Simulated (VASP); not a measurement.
An input for the unnamed code (written as the equivalent of a VASP run, and not itself run):

Unnamed-code input:
```yaml
crystal:
  lattice:
    - [0.0000000, 4.8013098, 4.8013098]
    - [4.8013098, 0.0000000, 4.8013098]
    - [4.8013098, 4.8013098, 0.0000000]
  atoms:
    - { symbol: Ti, position: [0.1250000, 0.1250000, 0.6250000] }
    - { symbol: Ti, position: [0.1250000, 0.6250000, 0.1250000] }
    - { symbol: Ti, position: [0.1250000, 0.1250000, 0.1250000] }
    - { symbol: Ti, position: [0.6250000, 0.1250000, 0.1250000] }
    - { symbol: S, position: [0.3753349, 0.3753349, 0.3753349] }
    - { symbol: S, position: [0.3760048, 0.8746651, 0.8746651] }
    - { symbol: S, position: [0.3753349, 0.3753349, 0.8739952] }
    - { symbol: S, position: [0.8746651, 0.3760048, 0.8746651] }
    - { symbol: S, position: [0.8739952, 0.3753349, 0.3753349] }
    - { symbol: S, position: [0.8746651, 0.8746651, 0.8746651] }
    - { symbol: S, position: [0.3753349, 0.8739952, 0.3753349] }
    - { symbol: S, position: [0.8746651, 0.8746651, 0.3760048] }
kpoints:
  mp_grid: { grid: [5, 5, 5] }
hamiltonian:
  xc: r2scan
  pseudopotentials: { kind: paw }
scf:
  occupations: { method: methfessel_paxton, width: 0.1 }
  max_iter: 100
relax:
  max_steps: 60
  f_tol: 0.02
  cell: {}
output: { forces: true, stress: true, eigenvalues: true }
```

### Question
Write the VASP files for the same calculation (r2SCAN).

### Answer
One answer among several that fit: 
File KPOINTS:
```
Automatic
0
gamma
5 5 5
0 0 0
```

**POSCAR**
```
TiS2
1
   -0.0000000000     4.8013097758     4.8013097758
    4.8013097758     0.0000000000     4.8013097758
    4.8013097758     4.8013097758     0.0000000000
Ti S
4 8
Direct
  0.1250000000   0.1250000000   0.6250000000
  0.1250000000   0.6250000000   0.1250000000
  0.1250000000   0.1250000000   0.1250000000
  0.6250000000   0.1250000000   0.1250000000
  0.3753349237   0.3753349237   0.3753349237
  0.3760047710   0.8746650763   0.8746650763
  0.3753349237   0.3753349237   0.8739952290
  0.8746650763   0.3760047710   0.8746650763
  0.8739952290   0.3753349237   0.3753349237
  0.8746650763   0.8746650763   0.8746650763
  0.3753349237   0.8739952290   0.3753349237
  0.8746650763   0.8746650763   0.3760047710
```

INCAR:
```
# general
SYSTEM  = TiS2
PREC    = Accurate
ENCUT   = 400   # plane-wave cut-off (eV)
LREAL   = .False.   # projection in real space or not
LASPH   = .True.   # aspherical one-centre terms

# electronic loop
EDIFF   = 1E-6   # SCF stop (eV)
NELM    = 100   # most electronic steps
ALGO    = Normal   # blocked Davidson
LMAXMIX = 4
LMIXTAU = .True.

# smearing
ISMEAR  = 1   # Methfessel-Paxton
SIGMA   = 0.1   # width (eV)

# functional
METAGGA = R2SCAN

# ions
IBRION  = 2   # conjugate gradients
NSW     = 60   # most ionic steps
ISIF    = 3   # ions, shape and volume
EDIFFG  = -0.02

# output
LWAVE   = .False.
LCHARG  = .False.
```

POTCAR, in this order: Ti_sv S (PBE.64 set). Program: vasp_std.

What does not carry over: each code has its own PAW files, so the cut-off isn't converted (ENCUT is set for VASP's; basis.ecutwfc is left out, and the unnamed code then takes the one that its files recommend); the unnamed code stops its SCF on the density residual and VASP on the energy change (EDIFF).

The structure comes from a computed database's TiS2 entry (Fd-3m); how it stands against other phases isn't given here. This run relaxes it. Symmetry was kept, so distortions that lower it aren't found. The start is the result of an earlier pass.
